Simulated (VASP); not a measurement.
All values below come from PBE GGA, VASP's PBE PAW potentials (set 64) (plane waves; VASP).

The input files of a VASP run:

KPOINTS:
```
kpoints
0
gamma
  1 1 1
```

### POSCAR
```
Zn36O35
1.0
  4.9323206973  -8.5430314063   0.0000000000
  4.9323206973   8.5430314063   0.0000000000
  0.0000000000   0.0000000000  10.5847754337
Zn O
36 35
Cart
  1.6441052550  -0.9492247626   2.6461938584
  1.6441052550   0.9492247626   0.0000000000
  1.6441052550  -0.9492247626   7.9385815753
  1.6441052550   0.9492247626   5.2923877169
  3.2882105100   1.8984495252   2.6461938584
  3.2882154423   3.7969075934   0.0000000000
  3.2882105100   1.8984495252   7.9385815753
  3.2882154423   3.7969075934   5.2923877169
  4.9323206973   4.7461323560   2.6461938584
  4.9323206973   6.6445818811   0.0000000000
  4.9323206973   4.7461323560   7.9385815753
  4.9323206973   6.6445818811   5.2923877169
  3.2882154423  -3.7969075934   2.6461938584
  3.2882105100  -1.8984495252   0.0000000000
  3.2882154423  -3.7969075934   7.9385815753
  3.2666020130  -1.8978942281   5.2594055566
  4.8984060602  -0.9917092578   2.6076864454
  4.9323206973   0.9492333056   0.0000000000
  4.9323206973  -0.9492333056   7.9385815753
  4.8823464240   0.9446713268   5.3289263616
  6.5764308846   1.8984495252   2.6461938584
  6.5764259523   3.7969075934   0.0000000000
  6.5764308846   1.8984495252   7.9385815753
  6.5764259523   3.7969075934   5.2923877169
  4.9323206973  -6.6445818811   2.6461938584
  4.9323206973  -4.7461323560   0.0000000000
  4.9323206973  -6.6445818811   7.9385815753
  4.9323206973  -4.7461323560   5.2923877169
  6.5764259523  -3.7969075934   2.6461938584
  6.5764308846  -1.8984495252   0.0000000000
  6.5764259523  -3.7969075934   7.9385815753
  6.5590543188  -1.8993294574   5.3326627874
  8.2205361396  -0.9492247626   2.6461938584
  8.2205361396   0.9492247626   0.0000000000
  8.2205361396  -0.9492247626   7.9385815753
  8.2205361396   0.9492247626   5.2923877169
  1.6441052550  -0.9492247626   4.6678859663
  1.6441052550   0.9492247626   2.0216921078
  1.6441052550  -0.9492247626   9.9602736831
  1.6441052550   0.9492247626   7.3140798247
  3.2882105100   1.8984495252   4.6678859663
  3.2882154423   3.7969075934   2.0216921078
  3.2882105100   1.8984495252   9.9602736831
  3.2882154423   3.7969075934   7.3140798247
  4.9323206973   4.7461323560   4.6678859663
  4.9323206973   6.6445818811   2.0216921078
  4.9323206973   4.7461323560   9.9602736831
  4.9323206973   6.6445818811   7.3140798247
  3.2882154423  -3.7969075934   4.6678859663
  3.2882105100  -1.8984495252   2.0216921078
  3.2882154423  -3.7969075934   9.9602736831
  3.2882105100  -1.8984495252   7.3140798247
  4.9323206973   0.9492333056   2.0216921078
  4.9323206973  -0.9492333056   9.9602736831
  4.9323206973   0.9492333056   7.3140798247
  6.5764308846   1.8984495252   4.6678859663
  6.5764259523   3.7969075934   2.0216921078
  6.5764308846   1.8984495252   9.9602736831
  6.5764259523   3.7969075934   7.3140798247
  4.9323206973  -6.6445818811   4.6678859663
  4.9323206973  -4.7461323560   2.0216921078
  4.9323206973  -6.6445818811   9.9602736831
  4.9323206973  -4.7461323560   7.3140798247
  6.5764259523  -3.7969075934   4.6678859663
  6.5764308846  -1.8984495252   2.0216921078
  6.5764259523  -3.7969075934   9.9602736831
  6.5764308846  -1.8984495252   7.3140798247
  8.2205361396  -0.9492247626   4.6678859663
  8.2205361396   0.9492247626   2.0216921078
  8.2205361396  -0.9492247626   9.9602736831
  8.2205361396   0.9492247626   7.3140798247
```

### INCAR
```
SYSTEM = Zn36O35
PREC = Normal
ENCUT = 400
EDIFF = 1E-5
NELM = 100
ALGO = Fast
LREAL = Auto
LASPH = .TRUE.
ISMEAR = 0
SIGMA = 0.05
GGA = PE
LMAXMIX = 4
LWAVE = .TRUE.
LCHARG = .FALSE.
NELMIN = 4
ISYM = 0
IBRION = 2
ISIF = 2
NSW = 60
EDIFFG = -0.03
```

POTCAR, in this order: Zn O (PBE.64 set). Program: vasp_gam.

Output of the run:

### OUTCAR
```
 ion  position               nearest neighbor table
   1  0.222  0.111  0.250-  50 2.00  46 2.00  38 2.00  37 2.02
   2  0.111  0.222  0.000-  43 2.00  62 2.00  39 2.00  38 2.02
   3  0.222  0.111  0.750-  52 2.00  48 2.00  40 2.00  39 2.02
   4  0.111  0.222  0.500-  41 2.00  60 2.00  37 2.00  40 2.02
   5  0.222  0.444  0.250-  38 2.00  53 2.00  42 2.00  41 2.02
   6  0.111  0.556  0.000-  47 2.00  66 2.00  43 2.00  42 2.02
   7  0.222  0.444  0.750-  40 2.00  55 2.00  44 2.00  43 2.02
   8  0.111  0.556  0.500-  45 2.00  64 2.00  41 2.00  44 2.02
   9  0.222  0.778  0.250-  42 2.00  57 2.00  46 2.00  45 2.02
  10  0.111  0.889  0.000-  39 2.00  70 2.00  47 2.00  46 2.02
  11  0.222  0.778  0.750-  44 2.00  59 2.00  48 2.00  47 2.02
  12  0.111  0.889  0.500-  37 2.00  68 2.00  45 2.00  48 2.02
  13  0.556  0.111  0.250-  61 2.00  57 2.00  50 2.00  49 2.02
  14  0.444  0.222  0.000-  39 2.00  54 2.00  51 2.00  50 2.02
  15  0.556  0.111  0.750-  63 2.00  59 2.00  52 2.00  51 2.02
  16  0.442  0.220  0.497-  37 1.97  49 1.99  52 2.05
  17  0.555  0.439  0.246-  50 1.94  65 2.00  53 2.03
  18  0.444  0.556  0.000-  43 2.00  58 2.00  54 2.00  53 2.02
  19  0.556  0.444  0.750-  52 2.00  67 2.00  55 2.00  54 2.02
  20  0.440  0.550  0.503-  41 1.97  55 1.99  56 2.05
  21  0.556  0.778  0.250-  69 2.00  53 2.00  57 2.00  56 2.02
  22  0.444  0.889  0.000-  47 2.00  51 2.00  58 2.00  57 2.02
  23  0.556  0.778  0.750-  71 2.00  55 2.00  59 2.00  58 2.02
  24  0.444  0.889  0.500-  45 2.00  49 2.00  56 2.00  59 2.02
  25  0.889  0.111  0.250-  38 2.00  69 2.00  61 2.00  60 2.02
  26  0.778  0.222  0.000-  51 2.00  66 2.00  62 2.00  61 2.02
  27  0.889  0.111  0.750-  40 2.00  71 2.00  63 2.00  62 2.02
  28  0.778  0.222  0.500-  49 2.00  64 2.00  60 2.00  63 2.02
  29  0.889  0.444  0.250-  61 2.00  42 2.00  65 2.00  64 2.02
  30  0.778  0.556  0.000-  70 2.00  54 2.00  66 2.00  65 2.02
  31  0.889  0.444  0.750-  63 2.00  44 2.00  67 2.00  66 2.02
  32  0.776  0.554  0.504-  67 1.98  64 2.01  68 2.03
  33  0.889  0.778  0.250-  65 2.00  46 2.00  69 2.00  68 2.02
  34  0.778  0.889  0.000-  58 2.00  62 2.00  70 2.00  69 2.02
  35  0.889  0.778  0.750-  67 2.00  48 2.00  71 2.00  70 2.02
  36  0.778  0.889  0.500-  56 2.00  60 2.00  68 2.00  71 2.02
  37  0.222  0.111  0.441-  16 1.97  12 2.00   4 2.00   1 2.02
  38  0.111  0.222  0.191-   5 2.00  25 2.00   1 2.00   2 2.02
  39  0.222  0.111  0.941-  14 2.00  10 2.00   2 2.00   3 2.02
...
```

OSZICAR:
```
...
DAV:   1    -0.312151352969E+03   -0.46578E-02   -0.46192E+01   856   0.129E+01    0.135E+00
RMM:   2    -0.312257853793E+03   -0.10650E+00   -0.11764E+00   772   0.220E+00    0.100E+00
RMM:   3    -0.312263160675E+03   -0.53069E-02   -0.13506E-01   772   0.778E-01    0.510E-01
RMM:   4    -0.312262056623E+03    0.11041E-02   -0.16309E-02   807   0.283E-01    0.370E-01
RMM:   5    -0.312261337192E+03    0.71943E-03   -0.48608E-03   772   0.143E-01    0.115E-01
RMM:   6    -0.312261432663E+03   -0.95471E-04   -0.12498E-03   776   0.669E-02    0.741E-02
RMM:   7    -0.312261396961E+03    0.35702E-04   -0.33870E-04   794   0.330E-02    0.282E-02
RMM:   8    -0.312261406320E+03   -0.93596E-05   -0.85175E-05   657   0.144E-02
   2 F= -.31226141E+03 E0= -.31226141E+03  d E =-.114710E+00
       N       E                     dE             d eps       ncg     rms          rms(c)
DAV:   1    -0.312258512694E+03    0.28843E-02   -0.42008E+00   856   0.387E+00    0.413E-01
RMM:   2    -0.312268121325E+03   -0.96086E-02   -0.10571E-01   772   0.664E-01    0.314E-01
RMM:   3    -0.312268564667E+03   -0.44334E-03   -0.12000E-02   772   0.233E-01    0.160E-01
RMM:   4    -0.312268461063E+03    0.10360E-03   -0.14123E-03   801   0.821E-02    0.113E-01
RMM:   5    -0.312268404339E+03    0.56724E-04   -0.44803E-04   768   0.426E-02    0.331E-02
RMM:   6    -0.312268410812E+03   -0.64732E-05   -0.90396E-05   674   0.192E-02
   3 F= -.31226841E+03 E0= -.31226841E+03  d E =-.121715E+00
       N       E                     dE             d eps       ncg     rms          rms(c)
DAV:   1    -0.312265963028E+03    0.24413E-02   -0.50372E+00   804   0.431E+00    0.472E-01
RMM:   2    -0.312278760540E+03   -0.12798E-01   -0.13880E-01   772   0.781E-01    0.353E-01
RMM:   3    -0.312279550425E+03   -0.78988E-03   -0.17147E-02   772   0.285E-01    0.176E-01
RMM:   4    -0.312279445704E+03    0.10472E-03   -0.19017E-03   794   0.100E-01    0.132E-01
RMM:   5    -0.312279360846E+03    0.84858E-04   -0.58639E-04   772   0.533E-02    0.504E-02
RMM:   6    -0.312279372934E+03   -0.12088E-04   -0.14494E-04   729   0.226E-02    0.299E-02
RMM:   7    -0.312279367242E+03    0.56917E-05   -0.41059E-05   544   0.122E-02
   4 F= -.31227937E+03 E0= -.31227937E+03  d E =-.109564E-01
       N       E                     dE             d eps       ncg     rms          rms(c)
DAV:   1    -0.312278711747E+03    0.66119E-03   -0.55885E-01   840   0.144E+00    0.151E-01
RMM:   2    -0.312280142109E+03   -0.14304E-02   -0.15408E-02   772   0.261E-01    0.117E-01
RMM:   3    -0.312280227611E+03   -0.85502E-04   -0.19023E-03   772   0.948E-02    0.615E-02
RMM:   4    -0.312280213020E+03    0.14591E-04   -0.21015E-04   757   0.336E-02    0.459E-02
RMM:   5    -0.312280202754E+03    0.10266E-04   -0.71951E-05   686   0.189E-02    0.188E-02
RMM:   6    -0.312280204398E+03   -0.16437E-05   -0.17849E-05   479   0.813E-03
   5 F= -.31228020E+03 E0= -.31228020E+03  d E =-.117936E-01
       N       E                     dE             d eps       ncg     rms          rms(c)
DAV:   1    -0.312280983563E+03   -0.78081E-03   -0.85191E-01   816   0.176E+00    0.138E-01
RMM:   2    -0.312282260910E+03   -0.12773E-02   -0.14033E-02   772   0.243E-01    0.880E-02
RMM:   3    -0.312282326441E+03   -0.65531E-04   -0.16766E-03   772   0.880E-02    0.489E-02
RMM:   4    -0.312282314429E+03    0.12012E-04   -0.18433E-04   756   0.314E-02    0.331E-02
RMM:   5    -0.312282305979E+03    0.84498E-05   -0.57104E-05   636   0.169E-02
   6 F= -.31228231E+03 E0= -.31228231E+03  d E =-.210158E-02
       N       E                     dE             d eps       ncg     rms          rms(c)
DAV:   1    -0.312280897693E+03    0.14167E-02   -0.14711E+00   816   0.231E+00    0.185E-01
RMM:   2    -0.312283091457E+03   -0.21938E-02   -0.24158E-02   772   0.320E-01    0.117E-01
RMM:   3    -0.312283209219E+03   -0.11776E-03   -0.29010E-03   772   0.116E-01    0.638E-02
RMM:   4    -0.312283191171E+03    0.18048E-04   -0.32071E-04   771   0.415E-02    0.438E-02
RMM:   5    -0.312283177387E+03    0.13784E-04   -0.97974E-05   707   0.217E-02    0.142E-02
RMM:   6    -0.312283179851E+03   -0.24638E-05   -0.29859E-05   516   0.103E-02
   7 F= -.31228318E+03 E0= -.31228318E+03  d E =-.297545E-02
       N       E                     dE             d eps       ncg     rms          rms(c)
DAV:   1    -0.312283023963E+03    0.15342E-03   -0.10944E+00   824   0.198E+00    0.143E-01
RMM:   2    -0.312284635218E+03   -0.16113E-02   -0.17428E-02   772   0.266E-01    0.845E-02
RMM:   3    -0.312284721975E+03   -0.86757E-04   -0.21138E-03   772   0.975E-02    0.492E-02
RMM:   4    -0.312284714711E+03    0.72639E-05   -0.23027E-04   760   0.346E-02    0.350E-02
RMM:   5    -0.312284705315E+03    0.93967E-05   -0.63303E-05   652   0.178E-02
   8 F= -.31228471E+03 E0= -.31228471E+03  d E =-.152546E-02
       N       E                     dE             d eps       ncg     rms          rms(c)
DAV:   1    -0.312279891566E+03    0.48231E-02   -0.36277E+00   812   0.360E+00    0.262E-01
RMM:   2    -0.312285123339E+03   -0.52318E-02   -0.56655E-02   772   0.479E-01    0.157E-01
RMM:   3    -0.312285390770E+03   -0.26743E-03   -0.67570E-03   772   0.176E-01    0.879E-02
RMM:   4    -0.312285365428E+03    0.25342E-04   -0.73154E-04   774   0.614E-02    0.633E-02
RMM:   5    -0.312285337126E+03    0.28302E-04   -0.20733E-04   751   0.317E-02    0.209E-02
RMM:   6    -0.312285342583E+03   -0.54566E-05   -0.58902E-05   623   0.141E-02
   9 F= -.31228534E+03 E0= -.31228534E+03  d E =-.216273E-02
       N       E                     dE             d eps       ncg     rms          rms(c)
DAV:   1    -0.312285208557E+03    0.12857E-03   -0.17012E-01   864   0.779E-01    0.546E-02
RMM:   2    -0.312285440537E+03   -0.23198E-03   -0.25229E-03   772   0.102E-01    0.311E-02
RMM:   3    -0.312285451997E+03   -0.11460E-04   -0.30077E-04   754   0.371E-02    0.174E-02
RMM:   4    -0.312285450449E+03    0.15476E-05   -0.31422E-05   529   0.125E-02
  10 F= -.31228545E+03 E0= -.31228545E+03  d E =-.227060E-02
       N       E                     dE             d eps       ncg     rms          rms(c)
DAV:   1    -0.312285344482E+03    0.10752E-03   -0.10280E+00   806   0.190E+00    0.127E-01
RMM:   2    -0.312286454120E+03   -0.11096E-02   -0.12097E-02   772   0.232E-01    0.834E-02
RMM:   3    -0.312286517481E+03   -0.63361E-04   -0.14877E-03   772   0.835E-02    0.466E-02
RMM:   4    -0.312286509968E+03    0.75135E-05   -0.17365E-04   745   0.312E-02    0.331E-02
RMM:   5    -0.312286502832E+03    0.71351E-05   -0.50642E-05   629   0.163E-02
  11 F= -.31228650E+03 E0= -.31228650E+03  d E =-.105238E-02
       N       E                     dE             d eps       ncg     rms          rms(c)
DAV:   1    -0.312286185588E+03    0.32438E-03   -0.43015E-01   816   0.123E+00    0.853E-02
RMM:   2    -0.312286642863E+03   -0.45727E-03   -0.49947E-03   772   0.150E-01    0.564E-02
RMM:   3    -0.312286671461E+03   -0.28599E-04   -0.62596E-04   772   0.541E-02    0.300E-02
RMM:   4    -0.312286669704E+03    0.17574E-05   -0.75983E-05   691   0.205E-02
  12 F= -.31228667E+03 E0= -.31228667E+03  d E =-.121925E-02
       N       E                     dE             d eps       ncg     rms          rms(c)
DAV:   1    -0.312286160488E+03    0.51097E-03   -0.88402E-01   792   0.177E+00    0.130E-01
RMM:   2    -0.312287362678E+03   -0.12022E-02   -0.12922E-02   772   0.239E-01    0.849E-02
RMM:   3    -0.312287436278E+03   -0.73599E-04   -0.16288E-03   772   0.892E-02    0.443E-02
RMM:   4    -0.312287433385E+03    0.28931E-05   -0.19686E-04   748   0.337E-02    0.371E-02
RMM:   5    -0.312287424822E+03    0.85620E-05   -0.51652E-05   629   0.166E-02
  13 F= -.31228742E+03 E0= -.31228742E+03  d E =-.755119E-03
```

OUTCAR:
```
------------------------ aborting loop because EDIFF is reached ----------------------------------------
  FORCE on cell =-STRESS in cart. coord.  units (eV):
  Direction    XX          YY          ZZ          XY          YZ          ZX
  --------------------------------------------------------------------------------------
  Total      -20.7802092    -20.2834278    -23.5103312     -0.0087936     -0.0022633     -0.0317663
  in kB      -37.3237734    -36.4314939    -42.2274034     -0.0157944     -0.0040652     -0.0570562
  external PRESSURE =     -38.6608902 kB  Pullay stress =       0.0000000 kB
  volume of cell :      892.02
      direct lattice vectors                 reciprocal lattice vectors
     4.932320697 -8.543031406  0.000000000     0.101372159 -0.058527234  0.000000000
     4.932320697  8.543031406  0.000000000     0.101372159  0.058527234  0.000000000
     0.000000000  0.000000000 10.584775434     0.000000000  0.000000000  0.094475316
  FREE ENERGIE OF THE ION-ELECTRON SYSTEM (eV)
  ---------------------------------------------------
  free  energy   TOTEN  =      -312.2874248225 eV

  energy  without entropy=     -312.2874248225  energy(sigma->0) =     -312.28742482

 reached required accuracy - stopping structural energy minimisation
```
(Selected blocks of OUTCAR.)

File CONTCAR:
```
Zn36O35
   1.00000000000000
     4.9323206972999998   -8.5430314063000008    0.0000000000000000
     4.9323206972999998    8.5430314063000008    0.0000000000000000
     0.0000000000000000    0.0000000000000000   10.5847754337000008
  Zn              O
    36    35
Direct
     0.2207395752615921    0.1104423788091442    0.2498619475882851
     0.1110020467388520    0.2220993697073767    0.0001106762440865
     0.2220481797220980    0.1109396980868711    0.7508011777564956
     0.1101220723876319    0.2215150609001854    0.5018276598508514
     0.2205716454897796    0.4430298608499346    0.2501355840582057
     0.1112890985277010    0.5558709065121329    0.0008448084082847
     0.2219981107804306    0.4443812418256295    0.7509942075222752
     0.1107140425788570    0.5549806185105374    0.5003834528287638
     0.2221992009576779    0.7777025374790481    0.2509749227540859
     0.1111140518769741    0.8885966056040099    0.0005813283714105
     0.2221779204448317    0.7777242714662079    0.7506729534973088
     0.1107320703518700    0.8889105184186508    0.5002179612919690
     0.5563808311397885    0.1103827725749109    0.2498528400461764
     0.4442211067923510    0.2216772565938492    0.0015809054557631
     0.5555057653735711    0.1108712738151344    0.7508758473970516
     0.4435273014081568    0.2202573581209256    0.5001928710356910
     0.5553569589232283    0.4441398390523517    0.2492455040815164
     0.4443104042785816    0.5555169978529469    0.0016145403043172
     0.5553638754968480    0.4442779961659020    0.7522561978199284
     0.4434463778098271    0.5561994657577065    0.5003718903966082
     0.5563298455336936    0.7787131094457750    0.2501477003578791
     0.4441768640529400    0.8885412953115883    0.0006182562722331
     0.5554282854584627    0.7776257212350427    0.7510646961367511
     0.4444780901587745    0.8887810680612889    0.5003483785865053
     0.8887792597980184    0.1109279553542561    0.2506071533066726
     0.7777518591435942    0.2221253835166975    0.0001812969428971
     0.8888113270937761    0.1109989115558799    0.7511991482819940
     0.7778711456363061    0.2215411549411225    0.5018835992498958
     0.8891652224710173    0.4431856300904861    0.2500233082389752
     0.7779665715506306    0.5555751518184381    0.0015735516028988
     0.8889086067962072    0.4444669105446175    0.7509613312724074
     0.7789610977957495    0.5558580001392598    0.5002318017332332
     0.8890941644918527    0.7787513081282671    0.2500916338001380
     0.7777124966494131    0.8887811238572417    0.0005019798998184
     0.8888330263981520    0.7776554788933209    0.7509934871756840
     0.7779916357840629    0.8893166867614661    0.5020456280679181
     0.2243775376259587    0.1133870934047847    0.4398782406321849
     0.1107407439707083    0.2217963348555877    0.1899337609647196
     0.2229880992389040    0.1112850573871231    0.9402494582120607
     0.1112429102259123    0.2222849421204588    0.6906911196365628
     0.2242769268903277    0.4440513478740674    0.4401219905854480
     0.1111071295525248    0.5555174722990351    0.1907994455283216
     0.2230093363466016    0.4448979993589498    0.9404320003221497
     0.1108822246086055    0.5552674060420392    0.6895292377515717
     0.2220025149785090    0.7775757175856047    0.4406770683607417
     0.1109372728652765    0.8885076629936431    0.1905837474803789
     0.2222537977645916    0.7777616140854742    0.9400059379368002
     0.1107922781043173    0.8888603124570394    0.6894316820397938
     0.5555608313679780    0.1131644292019334    0.4398186095053009
     0.4453875554465874    0.2240041520148124    0.1932747917322245
     0.5550047429147459    0.1111866808323499    0.9403107462580738
     0.4452603896233981    0.2238062202029147    0.6871979285742711
     0.4451696440608751    0.5541195559505233    0.1933830600643782
     0.5554399755288123    0.4441070945437453    0.9412297868053319
     0.4451295402106238    0.5544922233083203    0.6874163666138905
     0.5554886990440944    0.7752948783750905    0.4401043095544979
     0.4442471964937058    0.8884733369006768    0.1905961361834209
     0.5550361407983826    0.7767580123620222    0.9404484134190924
     0.4446330419759833    0.8888448399956683    0.6894966105523270
     0.8886104270443521    0.1107733989405164    0.4402530800988981
     0.7776975231247421    0.2218780346355995    0.1899833698533646
     0.8887833022626099    0.1109264622497948    0.9404321245270542
     0.7776098887340470    0.2222922950139573    0.6907339010517468
     0.8862505040701786    0.4439683621438737    0.4400368873506104
     0.7754882077452375    0.5541689358260021    0.1932859856389299
     0.8886374553334911    0.4448688345576358    0.9403811649410525
     0.7757719214783025    0.5544856666557496    0.6873616113534368
     0.8861667561202440    0.7750792519291543    0.4400574976341092
     0.7777003434987658    0.8887514594257959    0.1902425553799784
     0.8884852385768384    0.7768417613935652    0.9403728113658609
     0.7775097672204719    0.8884882353182815    0.6908813344565286
```

OUTCAR:
```
 val. band max:        0.8109624255   @ k =   0.0000   0.0000   0.0000

 cond. band min:       2.3896905634   @ k =   0.0000   0.0000   0.0000


 Fermi energy:         1.0762104337

 k-point     1 :       0.0000    0.0000    0.0000
  band No.  band energies     occupation
      1     -16.9441      2.00000
      2     -16.6451      2.00000
      3     -16.6236      2.00000
      4     -16.5834      2.00000
      5     -16.5828      2.00000
      6     -16.5315      2.00000
      7     -16.5310      2.00000
      8     -16.4863      2.00000
      9     -16.4547      2.00000
     10     -16.3875      2.00000
     11     -16.3866      2.00000
     12     -16.3522      2.00000
     13     -16.3501      2.00000
     14     -16.3494      2.00000
     15     -16.3275      2.00000
     16     -16.3269      2.00000
     17     -16.2991      2.00000
     18     -16.2923      2.00000
     19     -16.2652      2.00000
     20     -16.2647      2.00000
     21     -16.2632      2.00000
     22     -16.2514      2.00000
     23     -16.2352      2.00000
     24     -16.1959      2.00000
     25     -16.1952      2.00000
     26     -16.1361      2.00000
     27     -16.1361      2.00000
     28     -16.1353      2.00000
     29     -16.1054      2.00000
     30     -16.1045      2.00000
     31     -16.0973      2.00000
     32     -16.0963      2.00000
     33     -16.0922      2.00000
     34     -16.0841      2.00000
     35     -16.0668      2.00000
     36      -5.2125      2.00000
     37      -5.1216      2.00000
     38      -5.1214      2.00000
     39      -5.1147      2.00000
     40      -5.1146      2.00000
     41      -5.0895      2.00000
     42      -5.0858      2.00000
     43      -5.0854      2.00000
     44      -5.0482      2.00000
     45      -5.0346      2.00000
     46      -5.0342      2.00000
     47      -5.0285      2.00000
     48      -4.9736      2.00000
     49      -4.9587      2.00000
     50      -4.9585      2.00000
     51      -4.9443      2.00000
...
```

At this cut-off the stress carries a Pulay error, which pulls relaxed volumes low. The supercell is sampled at Γ alone, which is coarse: total energies, pressure and levels can be off, energies of defects by several tenths of an eV.

The cell is a supercell with a defect, built from ZnO (wurtzite): vac_O. The run is not spin-polarised, so no state with unpaired spins was tried.
